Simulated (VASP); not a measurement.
# PW (F-43m) in VASP: further runs

PW is run at these levels: PBE, LDA; tasks: single point.

Everything below comes from runs of VASP 6.6.1. Logs are shortened: lines on timing, memory, paths and dates and some standing lists are left out, and cuts for length are marked.

### 1 The cell of the first run

It takes space group F-43m (No. 216, cubic). Conventional cell: a = 5.321 Å, b = 5.321 Å, c = 5.321 Å, α = 90.00°, β = 90.00°, γ = 90.00°. Within 3.0 Å of W (site symmetry -43m) lie 4 P at 2.30 Å. P (site symmetry -43m) has 4 W at 2.30 Å within 3.0 Å.

### 2 Single point, PBE (18.83 Å³/atom)

Input file INCAR:

```
PREC = Accurate
ENCUT = 500
EDIFF = 1E-6
ISMEAR = 0
SIGMA = 0.05
LREAL = F
LASPH = T
NELM = 120
ALGO = Normal
ISIF = 2
LWAVE = F
LCHARG = T
GGA = PE
LELF = T
LVHAR = T
NBANDS = 16
GGA_COMPAT = F
```

Input file KPOINTS:

```
Automatic mesh
0
Gamma
  12 12 12
```

Input file POSCAR:

```
PW
1.0
    0.0000000000      2.6604115540      2.6604115540
    2.6604115540      0.0000000000      2.6604115540
    2.6604115540      2.6604115540      0.0000000000
W P
1 1
Direct
    0.0000000000      0.0000000000      0.0000000000
    0.2500000000      0.2500000000      0.2500000000
```

Potentials or basis: VASP PAW PBE potentials, release 64 (W_sv, P).

Started as:

```
> cat potpaw_PBE.64/W_sv/POTCAR potpaw_PBE.64/P/POTCAR > POTCAR
> mpirun -np 1 vasp_std > vasp.out
```

OUTCAR:

```text
PREC = Accurate
   ENCUT = 500
   EDIFF = 1E-6
   ISMEAR = 0
   LREAL = F
   LASPH = T
   NELM = 120
   ISIF = 2
   GGA = PE

 ion  position               nearest neighbor table
   1  0.000  0.000  0.000-   2 2.30   2 2.30   2 2.30   2 2.30
   2  0.250  0.250  0.250-   1 2.30   1 2.30   1 2.30   1 2.30

  LATTYP: Found a face centered cubic cell.
 ALAT       =     5.3208231080

  Lattice vectors:

 A1 = (   0.0000000000,   2.6604115540,   2.6604115540)
 A2 = (   2.6604115540,   0.0000000000,   2.6604115540)
 A3 = (   2.6604115540,   2.6604115540,   0.0000000000)

Analysis of symmetry for initial positions (statically):
=====================================================================
 Subroutine PRICEL returns:
 Original cell was already a primitive cell.

 Routine SETGRP: Setting up the symmetry group for a
 face centered cubic supercell.

 Subroutine GETGRP returns: Found 24 space group operations
 (whereof 24 operations were pure point group operations)
 out of a pool of 48 trial point group operations.

The static configuration has the point symmetry T_d .

Analysis of symmetry for dynamics (positions and initial velocities):
=====================================================================
 Subroutine PRICEL returns:
 Original cell was already a primitive cell.

 Routine SETGRP: Setting up the symmetry group for a
 face centered cubic supercell.

 Subroutine GETGRP returns: Found 24 space group operations
 (whereof 24 operations were pure point group operations)
 out of a pool of 48 trial point group operations.

The dynamic configuration has the point symmetry T_d .

 Subroutine INISYM returns: Found 24 space group operations
 (whereof 24 operations are pure point group operations),
 and found     1 'primitive' translations

----------------------------------------------------------------------------------------

                                     Primitive cell

  volume of cell :      37.6597

  direct lattice vectors                    reciprocal lattice vectors
     0.000000000  2.660411554  2.660411554    -0.187940847  0.187940847  0.187940847
     2.660411554  0.000000000  2.660411554     0.187940847 -0.187940847  0.187940847
     2.660411554  2.660411554  0.000000000     0.187940847  0.187940847 -0.187940847

  length of vectors
     3.762390101  3.762390101  3.762390101     0.325523095  0.325523095  0.325523095

  position of ions in fractional coordinates (direct lattice)
     0.000000000  0.000000000  0.000000000
     0.250000000  0.250000000  0.250000000

  ion indices of the primitive-cell ions
   primitive index   ion index
                 1           1
                 2           2

----------------------------------------------------------------------------------------

 KPOINTS: Automatic mesh

Automatic generation of k-mesh.
 Grid dimensions read from file:
 generate k-points for:   12   12   12

 Generating k-lattice:

  Cartesian coordinates                     Fractional coordinates (reciprocal lattice)
    -0.015661737  0.015661737  0.015661737     0.083333333  0.000000000  0.000000000
     0.015661737 -0.015661737  0.015661737     0.000000000  0.083333333  0.000000000
     0.015661737  0.015661737 -0.015661737     0.000000000  0.000000000  0.083333333

  Length of vectors
     0.027126925  0.027126925  0.027126925

  Shift w.r.t. Gamma in fractional coordinates (k-lattice)
     0.000000000  0.000000000  0.000000000

 Subroutine IBZKPT returns following result:
 ===========================================

 Found     72 irreducible k-points:

 Following reciprocal coordinates:
            Coordinates               Weight
  0.000000  0.000000  0.000000      1.000000
  0.083333  0.000000  0.000000      8.000000
  0.166667  0.000000  0.000000      8.000000
  0.250000  0.000000  0.000000      8.000000
  0.333333  0.000000  0.000000      8.000000
  0.416667  0.000000  0.000000      8.000000
[... 16 lines left out ...]
  0.500000  0.166667  0.000000     24.000000
 -0.416667  0.166667  0.000000     24.000000
 [... further k-points ...]
   k-points           NKPTS =     72   k-points in BZ     NKDIM =     72   number of bands    NBANDS=     16
   number of dos      NEDOS =    301   number of ions     NIONS =      2
   total plane-waves  NPLWV =  21952
   dimension x,y,z NGX =    28 NGY =   28 NGZ =   28
   dimension x,y,z NGXF=    56 NGYF=   56 NGZF=   56
   ions per type =               1   1
   NGX,Y,Z   is equivalent  to a cutoff of  12.37, 12.37, 12.37 a.u.
   NGXF,Y,Z  is equivalent  to a cutoff of  24.74, 24.74, 24.74 a.u.
 SYSTEM =  unknown system
   PREC   = accura    normal or accurate (medium, high low for compatibility)
   ISTART =      0    job   : 0-new  1-cont  2-samecut
   ICHARG =      2    charge: 1-file 2-atom 10-const
   ISPIN  =      1    spin polarized calculation?
   LNONCOLLINEAR =      F non collinear calculations
   LSORBIT =      F    spin-orbit coupling
   LASPH  =      T    aspherical Exc in radial PAW
   ENCUT  =  500.0 eV  36.75 Ry    6.06 a.u.   6.86  6.86  6.86*2*pi/ulx,y,z
   NELM   =    120;   NELMIN=  2; NELMDL= -5     # of ELM steps
   EDIFF  = 0.1E-05   stopping-criterion for ELM
   LREAL  =      F    real-space projection
   EDIFFG = 0.1E-04   stopping-criterion for IOM
   NSW    =      0    number of steps for IOM
   IBRION =     -1    ionic relax: 0-MD 1-quasi-New 2-CG
   NFREE  =      0    steps in history (QN), initial steepest desc. (CG)
   ISIF   =      2    stress and relaxation
   ISYM   =      2    0-nonsym 1-usesym 2-fastsym
   POTIM  = 0.5000    time-step for ionic-motion
   TEBEG  =    0.0;   TEEND  =   0.0 temperature during run
   PSTRESS=    0.0 pullay stress
   NELECT =      19.0000    total number of electrons
   NUPDOWN=      -1.0000    fix difference up-down
   EMIN   =  10.00;   EMAX   =-10.00  energy-range for DOS
   EFERMI =   0.00;   METHOD = LEGACY
   ISMEAR =     0;   SIGMA  =   0.05  broadening in eV -4-tet -1-fermi 0-gaus
   EFERMI_NEDOS =   21; number of points for ismear=-14 and -15
   IALGO  =     38    algorithm
   IMIX   =      4    mixing-type and parameters
     AMIX     =   0.40;   BMIX     =  1.00
     AMIX_MAG =   1.60;   BMIX_MAG =  1.00
  volume/ion in A,a.u.               =      18.83       127.07
  Fermi-wavevector in a.u.,A,eV,Ry     =   1.303268  2.462820 23.109612  1.698509
  Thomas-Fermi vector in A             =   2.434282
   LORBIT       =      0    0 simple, 1 ext, 2 COOP (PROOUT), +10 PAW based schemes
   GGA     = PE    functional components
   LHFCALC =     F    Hartree Fock is set to
   AEXX    =    0.0000 exact exchange contribution
   IVDW    =     0    specifies the selected vdW correction
   LEPSILON=     F    determine dielectric tensor
   LRPA    =     F    only Hartree local field effects (RPA)
 non-spin polarized calculation
 Gauss-broadening in eV      SIGMA  =   0.05
  energy-cutoff  :      500.00
  volume of cell :       37.66
 maximum number of plane-waves:       982
   NGX = 13   NGY = 13   NGZ = 13

 number of electron      18.9999999 magnetization

 Free energy of the ion-electron system (eV)
  ---------------------------------------------------
  ext. energy  EPLUGINS =         0.00000000
  ---------------------------------------------------
  free energy    TOTEN  =       -17.11301482 eV

  energy without entropy =      -17.10955314  energy(sigma->0) =      -17.11128398

 E-fermi :   7.3996     XC(G=0): -11.0978

 val. band max:        7.3877292047   @ k =   0.5000   0.3333   0.1667
 cond. band min:       7.4000366688   @ k =   0.3333   0.1667   0.0833
 fundamental gap:      0.0123074641
 Fermi energy:         7.3995830168

 k-point     1 :       0.0000    0.0000    0.0000
  band No.  band energies     occupation
      1     -66.4037      2.00000
      2     -30.6878      2.00000
      3     -30.6878      2.00000
      4     -30.6878      2.00000
      5      -5.1590      2.00000
      6       3.0118      2.00000
[... 8 lines left out ...]
     15      16.5225      0.00000
     16      16.5225      0.00000

 k-point     2 :       0.0833    0.0000    0.0000
  band No.  band energies     occupation
      1     -66.4035      2.00000
      2     -30.6933      2.00000
      3     -30.6886      2.00000
      4     -30.6886      2.00000
      5      -5.0674      2.00000
      6       2.9000      2.00000
[... 8 lines left out ...]
     15      16.0266      0.00000
     16      16.4150      0.00000

 k-point     3 :       0.1667    0.0000    0.0000
  band No.  band energies     occupation
      1     -66.4031      2.00000
      2     -30.7081      2.00000
      3     -30.6909      2.00000
      4     -30.6909      2.00000
      5      -4.8092      2.00000
      6       2.6361      2.00000
[... 8 lines left out ...]
     15      15.1924      0.00000
     16      16.3441      0.00000

 k-point     4 :       0.2500    0.0000    0.0000
  band No.  band energies     occupation
      1     -66.4026      2.00000
      2     -30.7284      2.00000
      3     -30.6940      2.00000
      4     -30.6940      2.00000
      5      -4.4354      2.00000
      6       2.3607      2.00000
[... 8 lines left out ...]
     15      14.9823      0.00000
     16      16.7410      0.00000
[... 324 lines left out ...]
 k-point    22 :       0.4167    0.1667    0.0000
  band No.  band energies     occupation
      1     -66.4016      2.00000
      2     -30.7525      2.00000
      3     -30.7073      2.00000
      4     -30.7042      2.00000
      5      -3.6913      2.00000
      6       2.0508      2.00000
[... 8 lines left out ...]
     15      16.3133      0.00000
     16      17.4000      0.00000

 k-point    23 :       0.5000    0.1667    0.0000
  band No.  band energies     occupation
      1     -66.4014      2.00000
      2     -30.7612      2.00000
      3     -30.7116      2.00000
      4     -30.7045      2.00000
      5      -3.4632      2.00000
      6       2.1852      2.00000
[... 8 lines left out ...]
     15      16.9757      0.00000
     16      17.8770      0.00000

 k-point    24 :      -0.4167    0.1667    0.0000
  band No.  band energies     occupation
      1     -66.4014      2.00000
      2     -30.7619      2.00000
      3     -30.7141      2.00000
      4     -30.7030      2.00000
      5      -3.4333      2.00000
      6       2.3108      2.00000
[... 8 lines left out ...]
     15      17.0099      0.00000
     16      17.7401      0.00000

 [... further k-points ...]

------------------------ aborting loop because EDIFF is reached ----------------------------------------

  FORCE on cell =-STRESS in cart. coord.  units (eV):
  Direction    XX          YY          ZZ          XY          YZ          ZX
  --------------------------------------------------------------------------------------
  -------------------------------------------------------------------------------------
  Total        2.1703764      2.1703764      2.1703764      0.0000000      0.0000000      0.0000000
  in kB       92.3355976     92.3355976     92.3355976      0.0000000      0.0000000      0.0000000
  external PRESSURE =      92.3355976 kB  Pullay stress =       0.0000000 kB

 VOLUME and BASIS-vectors are now :
 -----------------------------------------------------------------------------
  energy-cutoff  :      500.00
  volume of cell :       37.66
      direct lattice vectors                 reciprocal lattice vectors
     0.000000000  2.660411554  2.660411554    -0.187940847  0.187940847  0.187940847
     2.660411554  0.000000000  2.660411554     0.187940847 -0.187940847  0.187940847
     2.660411554  2.660411554  0.000000000     0.187940847  0.187940847 -0.187940847

 POSITION                                       TOTAL-FORCE (eV/Angst)
 -----------------------------------------------------------------------------------
      0.00000      0.00000      0.00000        -0.000000     -0.000000     -0.000000
      1.33021      1.33021      1.33021         0.000000      0.000000      0.000000
 -----------------------------------------------------------------------------------
    total drift:                               -0.000000     -0.000000     -0.000000

  FREE ENERGIE OF THE ION-ELECTRON SYSTEM (eV)
  ---------------------------------------------------
  free  energy   TOTEN  =       -17.1130148241 eV

  energy  without entropy=      -17.1095531386  energy(sigma->0) =      -17.11128398
```

It took 28 s on 1 thread of Intel Xeon 8481C, shared host; peak memory 0.18 GiB.

Results:

* Free energy: -17.1130 eV
* Pressure: 9.2 GPa
* Band gap on the k mesh: zero (an odd number of electrons rules out a gap without spin polarisation)

Caveat: the cell stands under pressure; spin-orbit coupling is left out, which moves the levels of the heavy elements; an odd number of electrons without spin polarisation forces a metal; a magnetic or distorted state may lie lower.

### 3 Single point, PBE (19.13 Å³/atom)

This run uses another cell than the first one, of 19.13 Å³/atom.

Input file INCAR:

```
PREC     = Accurate       # precision mode
ENCUT    = 500            # plane-wave cutoff, eV
EDIFF    = 1E-6           # SCF threshold, eV
ISMEAR   = 0              # smearing method
SIGMA    = 0.05           # smearing width, eV
LREAL    = False          # projectors in reciprocal space
LASPH    = True           # aspherical terms in the spheres
NELM     = 120            # most SCF steps
ALGO     = Normal         # electronic algorithm
ISIF     = 2              # what is computed and relaxed
LWAVE    = False          # write WAVECAR
LCHARG   = True           # write CHGCAR
GGA      = PE             # functional
LELF     = True           # ELF
LVHAR    = True         
NBANDS   = 16             # bands
GGA_COMPAT= False
```

KPOINTS is that of step 2.

Input file POSCAR:

```
PW
1.0
    0.0000000000      2.6744139780      2.6744139780
    2.6744139780      0.0000000000      2.6744139780
    2.6744139780      2.6744139780      0.0000000000
W P
1 1
Direct
    0.0000000000      0.0000000000      0.0000000000
    0.2500000000      0.2500000000      0.2500000000
```

Potentials or basis: VASP PAW PBE potentials, release 64 (W_sv, P).

Started as:

```
> cat potpaw_PBE.64/W_sv/POTCAR potpaw_PBE.64/P/POTCAR > POTCAR
> mpirun -np 1 vasp_std > vasp.out
```

OUTCAR:

```text
PREC = Accurate
   ENCUT = 500
   EDIFF = 1E-6
   ISMEAR = 0
   LREAL = False
   LASPH = True
   NELM = 120
   ISIF = 2
   GGA = PE

 ion  position               nearest neighbor table
   1  0.000  0.000  0.000-   2 2.32   2 2.32   2 2.32   2 2.32
   2  0.250  0.250  0.250-   1 2.32   1 2.32   1 2.32   1 2.32

  LATTYP: Found a face centered cubic cell.
 ALAT       =     5.3488279560

  Lattice vectors:

 A1 = (   0.0000000000,   2.6744139780,   2.6744139780)
 A2 = (   2.6744139780,   0.0000000000,   2.6744139780)
 A3 = (   2.6744139780,   2.6744139780,   0.0000000000)

Analysis of symmetry for initial positions (statically):
=====================================================================
 Subroutine PRICEL returns:
 Original cell was already a primitive cell.

 Routine SETGRP: Setting up the symmetry group for a
 face centered cubic supercell.

 Subroutine GETGRP returns: Found 24 space group operations
 (whereof 24 operations were pure point group operations)
 out of a pool of 48 trial point group operations.

The static configuration has the point symmetry T_d .

Analysis of symmetry for dynamics (positions and initial velocities):
[... 159 lines left out ...]
 E-fermi :   7.2297     XC(G=0): -11.0224

 val. band max:        7.2141417315   @ k =   0.5000   0.3333   0.1667
 cond. band min:       7.2325606556   @ k =  -0.4167   0.2500   0.0833
 fundamental gap:      0.0184189241
 Fermi energy:         7.2296967248

 k-point     1 :       0.0000    0.0000    0.0000
  band No.  band energies     occupation
      1     -66.6062      2.00000
      2     -30.8803      2.00000
      3     -30.8803      2.00000
      4     -30.8803      2.00000
      5      -5.2492      2.00000
      6       2.8977      2.00000
[... 433 lines left out ...]
      3     -30.9048      2.00000
      4     -30.8945      2.00000
      5      -3.5649      2.00000
      6       2.1862      2.00000
[... 8 lines left out ...]
     15      16.7166      0.00000
     16      17.4653      0.00000

 [... further k-points ...]

------------------------ aborting loop because EDIFF is reached ----------------------------------------

  FORCE on cell =-STRESS in cart. coord.  units (eV):
  Direction    XX          YY          ZZ          XY          YZ          ZX
  --------------------------------------------------------------------------------------
  -------------------------------------------------------------------------------------
  Total        1.5414980      1.5414980      1.5414980      0.0000000     -0.0000000      0.0000000
  in kB       64.5561533     64.5561533     64.5561533      0.0000000     -0.0000000      0.0000000
  external PRESSURE =      64.5561533 kB  Pullay stress =       0.0000000 kB

 VOLUME and BASIS-vectors are now :
 -----------------------------------------------------------------------------
  energy-cutoff  :      500.00
  volume of cell :       38.26
      direct lattice vectors                 reciprocal lattice vectors
     0.000000000  2.674413978  2.674413978    -0.186956845  0.186956845  0.186956845
     2.674413978  0.000000000  2.674413978     0.186956845 -0.186956845  0.186956845
     2.674413978  2.674413978  0.000000000     0.186956845  0.186956845 -0.186956845

 POSITION                                       TOTAL-FORCE (eV/Angst)
 -----------------------------------------------------------------------------------
      0.00000      0.00000      0.00000        -0.000000      0.000000      0.000000
      1.33721      1.33721      1.33721         0.000000     -0.000000     -0.000000
 -----------------------------------------------------------------------------------
    total drift:                               -0.000000     -0.000000     -0.000000

  FREE ENERGIE OF THE ION-ELECTRON SYSTEM (eV)
  ---------------------------------------------------
  free  energy   TOTEN  =       -17.1424253116 eV

  energy  without entropy=      -17.1389336578  energy(sigma->0) =      -17.14067948
```

stdout:

```text
POSCAR found type information on POSCAR W P
 POSCAR found :  2 types and       2 ions
 scaLAPACK will be used
 LDA part: xc-table for (Slater+PW92), standard interpolation
 POSCAR, INCAR and KPOINTS ok, starting setup
 FFT: planning ... GRIDC
 FFT: planning ... GRID_SOFT
 FFT: planning ... GRID
 WAVECAR not read
 entering main loop
```

It took 29 s on 1 thread of Intel Xeon 8481C, shared host; peak memory 0.18 GiB.

Results:

```
Free energy            : -17.1424 eV
Pressure               : 6.5 GPa
Band gap on the k mesh : zero (an odd number of electrons rules out a gap without spin polarisation)
```

Caveat: the cell stands under pressure; spin-orbit coupling is left out, which moves the levels of the heavy elements; an odd number of electrons without spin polarisation forces a metal; a magnetic or distorted state may lie lower.

(Part 1 of 3 ends here.)

The gap in the log of VASP goes by the Fermi energy; the results here count the filled bands.